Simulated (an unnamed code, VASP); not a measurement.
# Rb (linear Rb chain): VASP beside the unnamed code

One calculation is typed for both programs; each brings its own data sets. How far apart do they land? The structure shown is the end of the unnamed-code relaxation below. Other levels of theory on this material are compared in a session of their own.

Calculated with the unnamed code; plane waves, with VASP 6.6.1 beside it; RPBE.

### Step 1. The starting structure

The cell holds 1 atom: 1 Rb. Cell: a = 12.000 Å, b = 12.000 Å, c = 4.685 Å, α = 90.0°, β = 90.0°, γ = 90.0°. Vacuum lies along a and b. The structure's axis is c.

### Step 2. The unnamed code: relaxation, RPBE

The unnamed code runs on its default PAW (the set named soft_2) files.

This run makes the geometry at which the two programs are then compared.

File input.yaml:

```yaml
crystal:
  lattice:
    - [12.0, 0.0, 0.0]
    - [0.0, 12.0, 0.0]
    - [0.0, 0.0, 4.092]
  atoms:
    - { symbol: Rb, position: [0.5, 0.5, 0.0], spin: 0.5 }
magnetization:
  spin_polarized: true
kpoints:
  mp_grid: { grid: [1, 1, 20] }
scf:
  occupations: { method: fermi_dirac, width: 0.05 }
hamiltonian:
  xc: rpbe
relax:
  cell: { fix: [a, b, alpha, beta, gamma] }
  max_steps: 60
```

On the command line:

```
$ dft run input.yaml --threads 8 --pin off --max-ram 16384MiB --backend cpu --events-out ev --progress --plain --runs-dir out
```

Numbers of over 12 decimals in the logs are rounded to 6 here.

Output:

```text
Engine: dft, aarch64-unknown-linux-gnu
Pseudopotentials: kind: paw
Pseudopotential: Rb, paw, valence charge 9, recommended cutoff 420 eV (normal), Rb.paw
Functional definition: RPBE
  parameter kappa = 0.804
  parameter beta = 0.066725
  exchange = rpbe_x(kappa = kappa, mu = beta*pi^2/3)
  correlation = pbe_c(beta = beta)
Crystal: 1 atoms, lattice volume = 589.248 Å³
Basis set: ecut = 420 eV, 11477 PW (Γ), exchange–correlation on 162×162×60 points (8 copies of the dense FFT grid, shifted against one another)
Bands: 9, of which v1, the nominal top of the filled ones, is band 5 counted from 1 (4 counted from 0)
Symmetry: 16 space group operations
Space group: P4/mmm (ITA 123), of the structure as read, at distance tolerance 8.4e-5 Å
Magnetic group: BNS 123.339 (UNI 999), of the structure as read, at distance tolerance 8.4e-5 Å
k-points: 11 of 20
Non-local potential: Rb, projectors of the file, l = 0: 3, l = 1: 2, l = 2: 2
PAW form: soft (Blöchl's): semilocal exchange-correlation on the pseudo side does not see the compensation charge
PAW frozen core: Rb, regenerated for the run's functional, and the local potential with it (the file was generated under x = pbe(κ = 0.804, μ = 0.219515), c = pbe(β = 0.066725))
PAW one-centre angular grid: Rb, 110 points (default); XC on 64 Gauss nodes
Initial density: superposition of atomic densities (neutral atoms: chi_scale 0, normalization atom)
Starting moments: Σ|m| = 0.5 μB on 1 of 1 site
Initial wavefunctions: pseudopotential atomic-orbital guess
Functional: x = rpbe, c = pbe(β = 0.066725)
iter 1 solved again at ethr=2.16e-4 eV; its pass at ethr=3.10e-3 eV (dr2=1.94e-2 eV) is discarded
SCF iter   1: F=—  HF=-3273.670982 eV  |F-HF|=—  |Δ(HF+E_count)|=         —  Δρ=3.74e-3 (↑3.74e-3 ↓3.01e-3)  dr2=2.36e-2  dr2_m=6.01e-2  M=0.039 μB ∫|m|=0.042 μB  β_m=0.30  ethr=2.16e-4  ⟨swp⟩=1.3  Hψ=2095  notcnv=0
eigensolver tolerance schedule calibrated: the retry pair's looser diagonalisation under-reported the residual by θ = 0.18 (0.15/decade); ethr = c·dr2/N_el runs at the constant in force after the calibration composes with the one it found (an armed cap, an earlier calibration), c = 4.3e-2
preconditioner: auto → LDOS  [metal: Δε(μ)=0.078 eV  Ē_g=2.282 eV  σ=0.050 eV  W_gap=0.37  n_scr=20 (ndim 8)  ℏωp=1.5 eV  f_vac=0.660  D(μ)=0.91/eV (n_scr^D=4)]
spin=Collinear: LDOS preconditioning applied to the charge; magnetization (m = ρ↑ − ρ↓) channel mixes plain (no charge-response kernel on spin).
SCF iter   2: F=—  HF=-3273.697735 eV  |F-HF|=—  |Δ(HF+E_count)|=   2.68e-2  Δρ=2.62e-3 (↑2.62e-3 ↓2.19e-3)  dr2=1.38e-2  dr2_m=3.04e-2  M=0.031 μB ∫|m|=0.033 μB  β_m=0.30  ethr=1.13e-4  ⟨swp⟩=3.9  Hψ=386  notcnv=0
SCF iter   3: F=—  HF=-3273.715906 eV  |F-HF|=—  |Δ(HF+E_count)|=   1.82e-2  Δρ=1.84e-3 (↑1.55e-3 ↓1.84e-3)  dr2=3.02e-3  dr2_m=1.53e-2  M=0.025 μB ∫|m|=0.027 μB  β_m=0.30  ethr=6.65e-5  ⟨swp⟩=3.2  Hψ=444  notcnv=0
SCF iter   4: F=—  HF=-3273.722024 eV  |F-HF|=—  |Δ(HF+E_count)|=   6.12e-3  Δρ=1.27e-3 (↑1.13e-3 ↓1.27e-3)  dr2=1.44e-3  dr2_m=7.73e-3  M=0.020 μB ∫|m|=0.022 μB  β_m=0.30  ethr=1.45e-5  ⟨swp⟩=2.5  Hψ=327  notcnv=0
SCF iter   5: F=—  HF=-3273.725719 eV  |F-HF|=—  |Δ(HF+E_count)|=   3.70e-3  Δρ=8.64e-4 (↑8.41e-4 ↓8.64e-4)  dr2=2.16e-4  dr2_m=3.91e-3  M=0.016 μB ∫|m|=0.017 μB  β_m=0.30  ethr=6.91e-6  ⟨swp⟩=2.3  Hψ=386  notcnv=0
SCF iter   6: F=—  HF=-3273.727035 eV  |F-HF|=—  |Δ(HF+E_count)|=   1.32e-3  Δρ=6.10e-4 (↑6.03e-4 ↓6.10e-4)  dr2=1.07e-5  dr2_m=1.99e-3  M=0.014 μB ∫|m|=0.014 μB  β_m=0.30  ethr=1.04e-6  ⟨swp⟩=2.3  Hψ=382  notcnv=0
SCF iter   7: F=—  HF=-3273.727742 eV  |F-HF|=—  |Δ(HF+E_count)|=   7.06e-4  Δρ=4.33e-4 (↑4.33e-4 ↓4.33e-4)  dr2=2.26e-6  dr2_m=1.01e-3  M=0.011 μB ∫|m|=0.012 μB  β_m=0.30  ethr=5.13e-8  ⟨swp⟩=2.0  Hψ=298  notcnv=0
SCF iter   8: F=—  HF=-3273.728095 eV  |F-HF|=—  |Δ(HF+E_count)|=   3.53e-4  Δρ=3.09e-4 (↑3.08e-4 ↓3.09e-4)  dr2=9.40e-8  dr2_m=5.15e-4  M=0.009 μB ∫|m|=0.010 μB  β_m=0.30  ethr=1.09e-8  ⟨swp⟩=2.5  Hψ=393  notcnv=0
Mixer restart at iter 8: flushing history
spin-set hold released at iteration 8 (site moments contracting): the magnetisation degrees of freedom join the quasi-Newton model from the next iteration; the mixer history was flushed
SCF iter   9: F=—  HF=-3273.728277 eV  |F-HF|=—  |Δ(HF+E_count)|=   1.82e-4  Δρ=2.21e-4 (↑2.20e-4 ↓2.21e-4)  dr2=5.91e-8  dr2_m=2.63e-4  M=0.008 μB ∫|m|=0.008 μB  β_m=0.65  ethr=4.52e-10  ⟨swp⟩=3.0  Hψ=397  notcnv=0
SCF iter  10: F=—  HF=-3273.728478 eV  |F-HF|=—  |Δ(HF+E_count)|=   2.01e-4  Δρ=6.29e-6 (↑6.17e-6 ↓6.29e-6)  dr2=5.67e-9  dr2_m=2.09e-7  M=0.003 μB ∫|m|=0.003 μB  β_m=0.82  ethr=2.84e-10  ⟨swp⟩=4.3  Hψ=499  notcnv=0
SCF iter  11: F=—  HF=-3273.728524 eV  |F-HF|=—  |Δ(HF+E_count)|=   4.63e-5  Δρ=3.64e-6 (↑3.64e-6 ↓3.41e-6)  dr2=1.01e-8  dr2_m=6.69e-8  M=0.002 μB ∫|m|=0.002 μB  β_m=0.91  ethr=2.73e-11  ⟨swp⟩=5.1  Hψ=607  notcnv=0
[...]
the starting moments were not kept: the SCF closed with an absolute magnetisation of 6.4e-6 μB, where they sum to 0.5 μB in size (1 site). That is at most 0.1 of that sum. Measured as dr2_m measures the in/out step, that magnetisation stands 1.1e-12 eV from none, at or under the dr2_threshold of 7.0e-9 eV: it is no larger than a step whose dr2_m would equal this threshold.
SCF 5 converged in 7 iterations: F = -3273.789051 eV  dr2 = 4.68e-11
relax step   5: F+E_penalty+E_count = -3273.78905112 eV  Δ(F+E_penalty+E_count) = -3.650e-3 eV  max|allowed force component| = 0.000e0 eV/Å  Δτ_max = 0.0000 Å  P = -0.006 GPa  Ω = 669.673 Å³  energy of the carried Pulay correction = -1.673e-5 eV  fix = [a, b, alpha, beta, gamma]  reactions: a -0.014, b -0.014 GPa  (7 SCF iters, dr2 threshold 7.03e-9 eV, accepted)
[...]
relax step   6: F+E_penalty+E_count = -3273.78924504 eV  Δ(F+E_penalty+E_count) = -1.939e-4 eV  max|allowed force component| = 0.000e0 eV/Å  Δτ_max = 0.0000 Å  P = -0.009 GPa  Ω = 674.686 Å³  energy of the carried Pulay correction = -1.773e-5 eV  fix = [a, b, alpha, beta, gamma]  reactions: a -0.014, b -0.014 GPa  (7 SCF iters, accepted)
[...]
relax step   7: F+E_penalty+E_count = -3273.78928709 eV  Δ(F+E_penalty+E_count) = -4.205e-5 eV  max|allowed force component| = 0.000e0 eV/Å  Δτ_max = 0.0000 Å  P = -0.009 GPa  Ω = 674.686 Å³  fix = [a, b, alpha, beta, gamma]  reactions: a -0.014, b -0.014 GPa  stress off target by 1.34e-3 GPa on what of the cell is left free  SCF on the basis re-selected at this cell (its energy is not comparable with the rows above)  (7 SCF iters)
basis re-selected at this cell: Δ(F+E_penalty+E_count) = -4.205e-5 eV, ΔP = +0.000 GPa vs the last step (what re-selecting the basis moved, of the pressure what is left beyond the Pulay correction that the steps carried, after the strain that the cell walked since its last selection, with what the two solves' SCF thresholds leave and, on support functions, any second-order correction that the steps lacked; it is no measure of the basis error at this ecutwfc). The dense FFT grid was sized anew with the basis: this SCF ran on 81×81×32 points, the steps before it on 81×81×30, so part of this shift can come from that change (see relax.cell in the input reference). [rest of the remark cut]
SCF converged after 7 iterations
Magnetization: -0.0000 μB (4.5000 up, 4.5000 down)
Absolute magnetization: 0.0000 μB (∫|ρ↑−ρ↓|, with the PAW one-centre terms)
Spin contamination: 0.0000 ħ² per cell (⟨S²⟩ above its minimum at these occupations)
Per-site moments (μB) at R_I (Å): [(1.6380034123341013e-9, 1.932694)]
Free energy (F): -3273.789287 eV
Harris-Foulkes:  -3273.789287 eV  (|F-HF|=3.62e-9)
Internal energy: -3273.780695 eV  (E = F + TS)
E sigma→0 (E₀):  -3273.784991 eV
Entropy (-TS):   -0.008592 eV (-8.592 meV/atom)
Fermi energy:    -1.650091 eV
--- Per-component energies (eV) ---
  E_band       = -154.590363
  E_kinetic    = 190.065897
  E_local      = -1177.466736  (includes V_loc(G=0)·N_el)
  E_nonlocal   = 172.538752
  E_hartree    = 415.503440
  E_xc         = -129.342700
  E_vxc        = -134.567462  (∫ρ·V_xc dr)
  E_paw        = -2624.029678  (= ΣΔE_a)
  E_vpaw       = -36.167657  (= ΣTr[D̂ρ^β])
  E_aug_tail   = -0.000001  (compensation charges beyond the density's cutoff)
  E_ewald      = -120.983575
  E_core_change = -0.066094  (= ΣΔE_core)
  E_smearing   = -0.008592  (= −TS)
  E_closure    = -0.000000  (closes the sum)
  Σ components = -3273.789287   (vs F -3273.789287, Δ=0.00e0)
--- Forces (eV/Å), atoms counted from 1 ---
  atom   1  Rb     0.00000000    -0.00000000     0.00000000
  max |Σ_I F_I| component: 3.45e-31 eV/Å
--- Stress (GPa, compression-positive) ---
       -0.013977       0.000000       0.000000
        0.000000      -0.013977       0.000000
        0.000000       0.000000       0.001343
  P = ⅓ Tr σ = -0.0089 GPa (-0.089 kbar)
--- Relaxed structure (6 steps of the walk, 6 accepted, 1 SCFs on fresh bases) ---
  F+E_penalty+E_count = -3273.78928709 eV   max|allowed force component| = 0.000e0 eV/Å   (the final SCF, on the basis selected at the relaxed cell)
  cell:  # Å, volume = 674.6860 Å³
    - [12.0, 0.0, 0.0]
    - [0.0, 12.0, 0.0]
    - [0.0, 0.0, 4.685320]
  atoms:
    - { symbol: Rb, position: [0.5, 0.5, 0.0] }
```

Wall time 9.8 s (8 threads of Arm Neoverse V2, shared host); peak memory 0.88 GiB.

In the SCF lines HF is the Harris–Foulkes energy and dr2 the Hartree energy of the density residual, in eV; the loop may stop once dr2 is under the threshold and the program's other checks hold. Hψ counts applications of the Hamiltonian.

### Step 3. VASP: single point, RPBE

The same cell, functional, mesh and smearing now go to VASP, with its own data sets.

Lines of VASP's logs that name or quote its potential files are left out.

File INCAR:

```
SYSTEM = Rb
PREC = Accurate
ENCUT = 500
EDIFF = 1E-06
NELM = 200
ISMEAR = -1
SIGMA = 0.05
LREAL = .FALSE.
ALGO = Normal
GGA = RP
NBANDS = 11
ISPIN = 2
MAGMOM = 0
LORBIT = 11
LWAVE = .FALSE.
LCHARG = .FALSE.
ISIF = 2
LASPH = .TRUE.
GGA_COMPAT = .FALSE.
KPAR = 2
```

File POSCAR:

```
Rb
1.0
   12.0000000000      0.0000000000      0.0000000000
    0.0000000000     12.0000000000      0.0000000000
    0.0000000000      0.0000000000      4.6853195191
Rb
1
Direct
    0.5000000000      0.5000000000      0.0000000000
```

File KPOINTS:

```
Automatic mesh
0
Gamma
1 1 20
0 0 0
```

Potentials, in the order of the species: Rb_sv (PBE family, release 64).

On the command line:

```
$ mpirun -np 2 vasp_std
```

Output:

```text
[banner, memory and clock lines left out]
running    2 mpi-ranks, on    1 nodes
 distrk:  each k-point on    1 cores,    2 groups
 distr:  one band on    1 cores,    1 groups

 POSCAR found type information on POSCAR Rb
 POSCAR found :  1 types and       1 ions
|                                                                             |
|               ----> ADVICE to this user running VASP <----                  |
|                                                                             |
|     You enforced a specific xc type in the INCAR file but a different       |
|     [... a line on the potential file left out ...]
|     I HOPE YOU KNOW WHAT YOU ARE DOING!                                     |
|                                                                             |

 LDA part: xc-table for (Slater+PW92), standard interpolation
 POSCAR, INCAR and KPOINTS ok, starting setup
 FFT: planning ... GRIDC
 FFT: planning ... GRID_SOFT
 FFT: planning ... GRID
 WAVECAR not read
 entering main loop
       N       E                     dE             d eps       ncg     rms          rms(c)
DAV:   1     0.541702368810E+02    0.54170E+02   -0.25639E+03   612   0.416E+02
DAV:   2     0.623318643283E+01   -0.47937E+02   -0.47155E+02   600   0.900E+01
DAV:   3    -0.832164867172E-01   -0.63164E+01   -0.63123E+01   734   0.367E+01
DAV:   4    -0.470358079176E+00   -0.38714E+00   -0.38539E+00   788   0.705E+00
DAV:   5    -0.472088659020E+00   -0.17306E-02   -0.17299E-02   690   0.553E-01    0.548E-01
DAV:   6    -0.477660112168E+00   -0.55715E-02   -0.25984E-03   607   0.247E-01    0.354E-01
DAV:   7    -0.484140548869E+00   -0.64804E-02   -0.86687E-03   586   0.447E-01    0.737E-02
DAV:   8    -0.485190897202E+00   -0.10503E-02   -0.25486E-03   625   0.189E-01    0.255E-02
DAV:   9    -0.485162670596E+00    0.28227E-04   -0.75445E-04   505   0.115E-01    0.232E-02
DAV:  10    -0.485042864718E+00    0.11981E-03   -0.60066E-04   526   0.101E-01    0.183E-02
DAV:  11    -0.485035916747E+00    0.69480E-05   -0.39082E-04   484   0.113E-01    0.736E-03
DAV:  12    -0.485041254175E+00   -0.53374E-05   -0.36372E-04   484   0.109E-01    0.529E-03
DAV:  13    -0.485091758382E+00   -0.50504E-04   -0.11086E-03   484   0.185E-01    0.248E-03
DAV:  14    -0.485218861859E+00   -0.12710E-03   -0.22929E-03   484   0.274E-01    0.194E-03
[...]
DAV:  18    -0.485077699094E+00   -0.72553E-04   -0.95584E-04   484   0.143E-01    0.508E-04
DAV:  19    -0.484972400174E+00    0.10530E-03   -0.74579E-04   484   0.125E-01    0.328E-04
DAV:  20    -0.484960605543E+00    0.11795E-04   -0.22354E-04   484   0.677E-02    0.229E-04
DAV:  21    -0.484958501488E+00    0.21041E-05   -0.15543E-04   484   0.563E-02    0.162E-04
DAV:  22    -0.484951103912E+00    0.73976E-05   -0.85323E-05   484   0.413E-02    0.977E-05
DAV:  23    -0.484948631423E+00    0.24725E-05   -0.28156E-05   490   0.230E-02    0.592E-05
DAV:  24    -0.484948067319E+00    0.56410E-06   -0.12470E-05   484   0.150E-02    0.299E-05
DAV:  25    -0.484947676470E+00    0.39085E-06   -0.59368E-06   490   0.101E-02
   1 F= -.48494768E+00 E0= -.48065165E+00  d E =-.859205E-02  mag=    -0.0000
```

Parts of OUTCAR (step 3):

```text
ion  position               nearest neighbor table
   1  0.500  0.500  0.000-

  LATTYP: Found a simple tetragonal cell.
 ALAT       =    12.0000000000
 C/A-ratio  =     0.3904432933

 Subroutine GETGRP returns: Found 16 space group operations
 (whereof 16 operations were pure point group operations)

The static configuration has the point symmetry D_4h.

 Found     11 irreducible k-points:

   k-points           NKPTS =     11   k-points in BZ     NKDIM =     11   number of bands    NBANDS=     11

   dimension x,y,z NGX =    90 NGY =   90 NGZ =   36
   dimension x,y,z NGXF=   180 NGYF=  180 NGZF=   72

   ENCUT  =  500.0 eV  36.75 Ry    6.06 a.u.  21.88 21.88  8.54*2*pi/ulx,y,z

   NELECT =       9.0000    total number of electrons

 k-points in reciprocal lattice and weights: Automatic mesh
   0.00000000  0.00000000  0.00000000       0.050
   0.00000000  0.00000000  0.05000000       0.100
   0.00000000  0.00000000  0.10000000       0.100
   0.00000000  0.00000000  0.15000000       0.100
   0.00000000  0.00000000  0.20000000       0.100
   0.00000000  0.00000000  0.25000000       0.100
   0.00000000  0.00000000  0.30000000       0.100
   0.00000000  0.00000000  0.35000000       0.100
   0.00000000  0.00000000  0.40000000       0.100
   0.00000000  0.00000000  0.45000000       0.100
   0.00000000  0.00000000  0.50000000       0.050

 average (electrostatic) potential at core
       1 -43.6879

 E-fermi :  -1.9113

 spin component 1
 k-point     1 :       0.0000    0.0000    0.0000
  band No.  band energies     occupation
      1     -31.2662      1.00000
      2     -15.3736      1.00000
      3     -15.3736      1.00000
      4     -15.2682      1.00000
      5      -2.4660      0.99998
      6      -0.6494      0.00000
      7      -0.6494      0.00000
      8      -0.3178      0.00000
      9      -0.0571      0.00000
     10       0.3477      0.00000
    ...

 k-point     2 :       0.0000    0.0000    0.0500
  band No.  band energies     occupation
      1     -31.2661      1.00000
      2     -15.3734      1.00000
      3     -15.3734      1.00000
      4     -15.2706      1.00000
      5      -2.4428      0.99998
      6      -0.6376      0.00000
      7      -0.6376      0.00000
      8      -0.2980      0.00000
      9      -0.0406      0.00000
     10       0.3634      0.00000
    ...

 k-point     3 :       0.0000    0.0000    0.1000
  band No.  band energies     occupation
      1     -31.2659      1.00000
      2     -15.3727      1.00000
      3     -15.3727      1.00000
      4     -15.2777      1.00000
      5      -2.3739      0.99990
      6      -0.6024      0.00000
      7      -0.6024      0.00000
      8      -0.2389      0.00000
      9       0.0091      0.00000
     10       0.4106      0.00000
    ...

 k-point     4 :       0.0000    0.0000    0.1500
  band No.  band energies     occupation
      1     -31.2655      1.00000
      2     -15.3715      1.00000
      3     -15.3715      1.00000
      4     -15.2888      1.00000
      5      -2.2610      0.99908
      6      -0.5450      0.00000
      7      -0.5450      0.00000
      8      -0.1415      0.00000
      9       0.0918      0.00000
     10       0.4887      0.00000
    ...

 k-point     5 :       0.0000    0.0000    0.2000
  band No.  band energies     occupation
      1     -31.2650      1.00000
      2     -15.3701      1.00000
      3     -15.3701      1.00000
      4     -15.3026      1.00000
      5      -2.1063      0.98018
      6      -0.4674      0.00000
      7      -0.4674      0.00000
      8      -0.0078      0.00000
      9       0.2070      0.00000
     10       0.5971      0.00000
    ...

 k-point     6 :       0.0000    0.0000    0.2500
  band No.  band energies     occupation
      1     -31.2645      1.00000
      2     -15.3686      1.00000
      3     -15.3686      1.00000
      4     -15.3179      1.00000
      5      -1.9133      0.51002
      6      -0.3727      0.00000
      7      -0.3727      0.00000
      8       0.1571      0.00000
      9       0.3543      0.00000
     10       0.7341      0.00000
    ...

  Total       -0.0612536     -0.0612536      0.0025271      0.0000000     -0.0000000      0.0000000
  in kB       -0.1454590     -0.1454590      0.0060011      0.0000000     -0.0000000      0.0000000
  external PRESSURE =      -0.0949723 kB  Pullay stress =       0.0000000 kB

  energy-cutoff  :      500.00
  volume of cell :      674.69
      direct lattice vectors                 reciprocal lattice vectors
    12.000000000  0.000000000  0.000000000     0.083333333  0.000000000  0.000000000
     0.000000000 12.000000000  0.000000000     0.000000000  0.083333333  0.000000000
     0.000000000  0.000000000  4.685319519     0.000000000  0.000000000  0.213432616

 POSITION                                       TOTAL-FORCE (eV/Angst)
 -----------------------------------------------------------------------------------
      6.00000      6.00000      0.00000         0.000000      0.000000      0.000000
 -----------------------------------------------------------------------------------
    total drift:                                0.000000     -0.000000     -0.000000

  FREE ENERGIE OF THE ION-ELECTRON SYSTEM (eV)
  ---------------------------------------------------
  free  energy   TOTEN  =        -0.4849476765 eV

  energy  without entropy=       -0.4763556280  energy(sigma->0) =       -0.48065165

 total charge
# of ion       s       p       d       tot
------------------------------------------
    1        1.973   5.308   0.002   7.283

 magnetization (x)
# of ion       s       p       d       tot
------------------------------------------
    1        0.000  -0.000  -0.000   0.000

[... 6 further parts left out ...]
```

### Step 4. Differences

Known differences besides the potentials themselves: the cutoff is 420 eV in the unnamed code and 500 eV in VASP; the unnamed code makes its cores anew for this functional, VASP keeps those of its PBE data sets; the unnamed code's pressure holds a Pulay correction, VASP's none. Total energies have different zeros and are not compared.

The two programs side by side:

```csv
quantity,unnamed code,VASP,difference
pressure (GPa),-0.01,-0.01,0.00
```

### Step 5. Summary of results

```
difference in pressure (single point, RPBE) : 6.3e-4 GPa
```

What this shows: The difference in pressure is 6.3e-4 GPa (single point, RPBE), within the 1 GPa picked in this series as the mark of a large difference. 3 further pairs of this series are not shown here. Such differences can come from data sets, numerical settings and the points named under the comparisons, not from the functional's error against experiment.

[Lines on the potential files, build, host, timing and source positions are cut from VASP's logs without a mark.]

[Logs are printed without paths, hosts, clocks, repeated set-up lines and the standing remarks that a program may print on its own settings, such as how far it seeks lower states.]

[Hosts, paths, dates, database ids (printed as entryN), source tags and the programs' standing remarks are cut or masked in the printed files.]

[VASP runs that did not converge can be left out without a line of their own.]
